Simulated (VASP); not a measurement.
# ZnBr2 (R-3m) in VASP: further runs, part 2 of 2

VASP 6.6.1. The steps go on from the part before.

### Step 3. Single point, r2SCAN (uniaxial_z strain +2.6%)

Input file POSCAR:

```
ZnBr2
1.0
    1.8649416547      1.0767245664      6.3765527482
   -1.8649416547      1.0767245664      6.3765527482
    0.0000000000     -2.1534491328      6.3765527482
Zn Br
1 2
Direct
    0.0000000000      0.0000000000      0.0000000000
    0.2559763574      0.2559763574      0.2559763574
    0.7440236426      0.7440236426      0.7440236426
```

Input file INCAR.step1:

```
SYSTEM = ZnBr2
PREC = Accurate
ENCUT = 520
ISMEAR = 0
SIGMA = 0.01
LREAL = .FALSE.
LASPH = .TRUE.
NELM = 100
NBANDS = 20
GGA = PE
ALGO = Normal
EDIFF = 1E-4
LWAVE = .TRUE.
LCHARG = .FALSE.
```

Input file INCAR.step2:

```
SYSTEM = ZnBr2
PREC = Accurate
ENCUT = 520
EDIFF = 1E-7
ISMEAR = 0
SIGMA = 0.01
LREAL = .FALSE.
LASPH = .TRUE.
NELM = 100
ALGO = Normal
ISIF = 2
LWAVE = .FALSE.
LCHARG = .FALSE.
METAGGA = R2SCAN
LMIXTAU = .TRUE.
NBANDS = 20
ISTART = 1
```

Input file KPOINTS:

```
Automatic mesh
0
G
  8 8 8
  0 0 0
```

Potentials or basis: VASP PAW PBE potentials, release 64 (Zn, Br).

On the command line:

```sh
> cat potpaw_PBE.64/Zn/POTCAR potpaw_PBE.64/Br/POTCAR > POTCAR
> cp INCAR.step1 INCAR
> mpirun -np 1 vasp_std > vasp.out
> cp INCAR.step2 INCAR
> mpirun -np 1 vasp_std > vasp.out
```

OUTCAR:

```text
SYSTEM = ZnBr2
   PREC = Accurate
   ENCUT = 520
   EDIFF = 1E-7
   ISMEAR = 0
   LREAL = .FALSE.
   LASPH = .TRUE.
   NELM = 100
   ISIF = 2
   METAGGA = R2SCAN
   ISTART = 1

 ion  position               nearest neighbor table
   1  0.000  0.000  0.000-   3 2.61   3 2.61   2 2.61   2 2.61   3 2.61   2 2.61
   2  0.256  0.256  0.256-   1 2.61   1 2.61   1 2.61
   3  0.744  0.744  0.744-   1 2.61   1 2.61   1 2.61

  LATTYP: Found a trigonal (rhomboedric) cell.
 ALAT       =     6.7303616632
 COS(alpha) =     0.8464380246

  Lattice vectors:

 A1 = (   1.8649416547,   1.0767245664,   6.3765527482)
 A2 = (  -1.8649416547,   1.0767245664,   6.3765527482)
 A3 = (   0.0000000000,  -2.1534491328,   6.3765527482)

Analysis of symmetry for initial positions (statically):
=====================================================================
 Subroutine PRICEL returns:
 Original cell was already a primitive cell.

 Routine SETGRP: Setting up the symmetry group for a
 trigonal (rhombohedral) supercell.

 Subroutine GETGRP returns: Found 12 space group operations
 (whereof 12 operations were pure point group operations)
 out of a pool of 12 trial point group operations.

The static configuration has the point symmetry D_3d.

Analysis of symmetry for dynamics (positions and initial velocities):
=====================================================================
 Subroutine PRICEL returns:
 Original cell was already a primitive cell.

 Routine SETGRP: Setting up the symmetry group for a
 trigonal (rhombohedral) supercell.

 Subroutine GETGRP returns: Found 12 space group operations
 (whereof 12 operations were pure point group operations)
 out of a pool of 12 trial point group operations.

The dynamic configuration has the point symmetry D_3d.

 Subroutine INISYM returns: Found 12 space group operations
 (whereof 12 operations are pure point group operations),
 and found     1 'primitive' translations

----------------------------------------------------------------------------------------

                                     Primitive cell

  volume of cell :      76.8258

  direct lattice vectors                    reciprocal lattice vectors
     1.864941655  1.076724566  6.376552748     0.268104902  0.154790437  0.052274849
    -1.864941655  1.076724566  6.376552748    -0.268104902  0.154790437  0.052274849
     0.000000000 -2.153449133  6.376552748     0.000000000 -0.309580875  0.052274849

  length of vectors
     6.730361663  6.730361663  6.730361663     0.313963339  0.313963339  0.313963339

  position of ions in fractional coordinates (direct lattice)
     0.000000000  0.000000000  0.000000000
     0.255976357  0.255976357  0.255976357
     0.744023643  0.744023643  0.744023643

  ion indices of the primitive-cell ions
   primitive index   ion index
                 1           1
                 2           2
                 3           3

----------------------------------------------------------------------------------------

 KPOINTS: Automatic mesh

Automatic generation of k-mesh.
 Grid dimensions read from file:
 generate k-points for:    8    8    8

 Generating k-lattice:

  Cartesian coordinates                     Fractional coordinates (reciprocal lattice)
     0.033513113  0.019348805  0.006534356     0.125000000  0.000000000  0.000000000
    -0.033513113  0.019348805  0.006534356     0.000000000  0.125000000  0.000000000
     0.000000000 -0.038697609  0.006534356     0.000000000  0.000000000  0.125000000

  Length of vectors
     0.039245417  0.039245417  0.039245417

  Shift w.r.t. Gamma in fractional coordinates (k-lattice)
     0.000000000  0.000000000  0.000000000

 Subroutine IBZKPT returns following result:
 ===========================================

 Found     65 irreducible k-points:

 Following reciprocal coordinates:
            Coordinates               Weight
  0.000000  0.000000  0.000000      1.000000
  0.125000  0.000000  0.000000      6.000000
  0.250000  0.000000  0.000000      6.000000
  0.375000  0.000000  0.000000      6.000000
  0.500000  0.000000  0.000000      3.000000
  0.125000  0.125000  0.000000      6.000000
[... 16 lines left out ...]
  0.250000  0.125000  0.125000      6.000000
  0.375000  0.125000  0.125000      6.000000
 [... further k-points ...]
   k-points           NKPTS =     65   k-points in BZ     NKDIM =     65   number of bands    NBANDS=     20
   number of dos      NEDOS =    301   number of ions     NIONS =      3
   total plane-waves  NPLWV = 125000
   dimension x,y,z NGX =    50 NGY =   50 NGZ =   50
   dimension x,y,z NGXF=   100 NGYF=  100 NGZF=  100
   ions per type =               1   2
   NGX,Y,Z   is equivalent  to a cutoff of  12.35, 12.35, 12.35 a.u.
   NGXF,Y,Z  is equivalent  to a cutoff of  24.70, 24.70, 24.70 a.u.
 SYSTEM =  ZnBr2
   PREC   = accura    normal or accurate (medium, high low for compatibility)
   ISTART =      1    job   : 0-new  1-cont  2-samecut
   ICHARG =      0    charge: 1-file 2-atom 10-const
   ISPIN  =      1    spin polarized calculation?
   LNONCOLLINEAR =      F non collinear calculations
   LSORBIT =      F    spin-orbit coupling
   LASPH  =      T    aspherical Exc in radial PAW
   ENCUT  =  520.0 eV  38.22 Ry    6.18 a.u.  12.51 12.51 12.51*2*pi/ulx,y,z
   NELM   =    100;   NELMIN=  2; NELMDL=  0     # of ELM steps
   EDIFF  = 0.1E-06   stopping-criterion for ELM
   LREAL  =      F    real-space projection
   EDIFFG = 0.1E-05   stopping-criterion for IOM
   NSW    =      0    number of steps for IOM
   IBRION =     -1    ionic relax: 0-MD 1-quasi-New 2-CG
   NFREE  =      0    steps in history (QN), initial steepest desc. (CG)
   ISIF   =      2    stress and relaxation
   ISYM   =      2    0-nonsym 1-usesym 2-fastsym
   POTIM  = 0.5000    time-step for ionic-motion
   TEBEG  =    0.0;   TEEND  =   0.0 temperature during run
   PSTRESS=    0.0 pullay stress
   NELECT =      26.0000    total number of electrons
   NUPDOWN=      -1.0000    fix difference up-down
   EMIN   =  10.00;   EMAX   =-10.00  energy-range for DOS
   EFERMI =   0.00;   METHOD = LEGACY
   ISMEAR =     0;   SIGMA  =   0.01  broadening in eV -4-tet -1-fermi 0-gaus
   EFERMI_NEDOS =   21; number of points for ismear=-14 and -15
   IALGO  =     38    algorithm
   IMIX   =      4    mixing-type and parameters
     AMIX     =   0.40;   BMIX     =  1.00
     AMIX_MAG =   1.60;   BMIX_MAG =  1.00
  volume/ion in A,a.u.               =      25.61       172.82
  Fermi-wavevector in a.u.,A,eV,Ry     =   1.140854  2.155902 17.708649  1.301549
  Thomas-Fermi vector in A             =   2.277556
   LORBIT       =      0    0 simple, 1 ext, 2 COOP (PROOUT), +10 PAW based schemes
   METAGGA = R2SCAN    functional components
   LHFCALC =     F    Hartree Fock is set to
   AEXX    =    0.0000 exact exchange contribution
   IVDW    =     0    specifies the selected vdW correction
   LEPSILON=     F    determine dielectric tensor
   LRPA    =     F    only Hartree local field effects (RPA)
 non-spin polarized calculation
 Gauss-broadening in eV      SIGMA  =   0.01
  energy-cutoff  :      520.00
  volume of cell :       76.83
 maximum number of plane-waves:      2086
   NGX = 25   NGY = 25   NGZ = 25

 number of electron      25.9999996 magnetization

 Free energy of the ion-electron system (eV)
  ---------------------------------------------------
  ext. energy  EPLUGINS =         0.00000000
  ---------------------------------------------------
  free energy    TOTEN  =       -38.34229612 eV

  energy without entropy =      -38.34229612  energy(sigma->0) =      -38.34229612

 E-fermi :  -0.0999     XC(G=0):  -9.3624

 val. band max:       -0.1412022890   @ k =   0.3750   0.3750   0.2500
 cond. band min:       3.5848902484   @ k =   0.5000   0.5000   0.0000
 fundamental gap:      3.7260925374
 Fermi energy:        -0.0999110430

 k-point     1 :       0.0000    0.0000    0.0000
  band No.  band energies     occupation
      1     -14.9881      2.00000
      2     -14.1734      2.00000
      3      -5.8656      2.00000
      4      -5.8656      2.00000
      5      -5.8179      2.00000
      6      -5.5421      2.00000
[... 12 lines left out ...]
     19      11.4993      0.00000
[... 513 lines left out ...]
      4      -5.8204      2.00000
      5      -5.6354      2.00000
      6      -5.6063      2.00000
[... 12 lines left out ...]
     19      10.0301      0.00000
     20      11.1950      0.00000

 [... further k-points ...]

------------------------ aborting loop because EDIFF is reached ----------------------------------------

  FORCE on cell =-STRESS in cart. coord.  units (eV):
  Direction    XX          YY          ZZ          XY          YZ          ZX
  --------------------------------------------------------------------------------------
  -------------------------------------------------------------------------------------
  Total        0.3738026      0.3738026      0.1867175     -0.0000000     -0.0000000      0.0000000
  in kB        7.7955325      7.7955325      3.8939337     -0.0000000     -0.0000000      0.0000000
  external PRESSURE =       6.4949996 kB  Pullay stress =       0.0000000 kB

 VOLUME and BASIS-vectors are now :
 -----------------------------------------------------------------------------
  energy-cutoff  :      520.00
  volume of cell :       76.83
      direct lattice vectors                 reciprocal lattice vectors
     1.864941655  1.076724566  6.376552748     0.268104902  0.154790437  0.052274849
    -1.864941655  1.076724566  6.376552748    -0.268104902  0.154790437  0.052274849
     0.000000000 -2.153449133  6.376552748     0.000000000 -0.309580875  0.052274849

 POSITION                                       TOTAL-FORCE (eV/Angst)
 -----------------------------------------------------------------------------------
      0.00000      0.00000      0.00000        -0.000000      0.000000      0.000000
      0.00000      0.00000      4.89674         0.000000      0.000000     -0.000889
      0.00000      0.00000     14.23292         0.000000     -0.000000      0.000889
 -----------------------------------------------------------------------------------
    total drift:                                0.000000      0.000000      0.000000

  FREE ENERGIE OF THE ION-ELECTRON SYSTEM (eV)
  ---------------------------------------------------
  free  energy   TOTEN  =       -38.3422961186 eV

  energy  without entropy=      -38.3422961186  energy(sigma->0) =      -38.34229612
```

Run time: 13 min. Hardware: 1 thread of Intel Xeon Platinum 8488C (Sapphire Rapids), shared host; peak memory 0.43 GiB.

Results:

```
Free energy            : -38.3423 eV
Pressure               : 0.6 GPa
Band gap on the k mesh : 3.73 eV, indirect (least direct gap 3.91 eV)
```

Levels at points of the mesh, in eV from the valence-band top:
```tsv
k point	band 9	band 10	band 11	band 12	band 13	band 14	band 15	band 16	band 17	band 18
(0.00, 0.00, 0.00)	-0.33	-0.32	-0.32	-0.10	-0.10	3.92	6.24	8.57	8.57	10.32
(0.50, 0.00, 0.00)	-3.45	-1.89	-1.59	-0.86	-0.35	4.30	7.19	8.88	9.05	9.75
(0.50, 0.50, 0.00)	-3.66	-1.70	-1.65	-0.22	-0.18	3.73	6.64	7.97	9.05	9.16
(0.50, 0.50, 0.50)	-1.54	-0.39	-0.39	-0.03	-0.03	5.00	6.29	8.70	8.70	10.05
```

Caveat: the PAW data sets were made with another functional, which shifts forces and pressure a little.
